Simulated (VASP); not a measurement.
Given:

```
VN
1.0
    0.00000     2.11140     2.11140
    2.11140     0.00000     2.11140
    2.11140     2.11140     0.00000
V N
1 1
Direct
  0.00000   0.00000   0.00000
  0.50000   0.50000   0.50000
```

All values below come from PBE GGA, VASP's PBE PAW potentials (set 64) (plane waves; VASP). Settings: 600 eV cut-off, 13×13×13 Γ-centred mesh, first-order Methfessel-Paxton smearing of 0.10 eV, potentials V_sv N.

Q: Give the stress tensor in GPa (positive for a compressed cell).

A: 
```
-20.10    0.00    0.00
  0.00  -20.10    0.00
  0.00    0.00  -20.10
```
The pressure is its mean diagonal, -20.10 GPa.

The compound is VN in the rock salt structure, which distorts at low temperature. The cell was not relaxed at this level. The run is one of a series of settings (ENCUT = 600 against the base run), some of them coarse on purpose. The run is not spin-polarised, so no magnetic state was tried. VASP warned that the highest band is occupied, so more bands are needed.
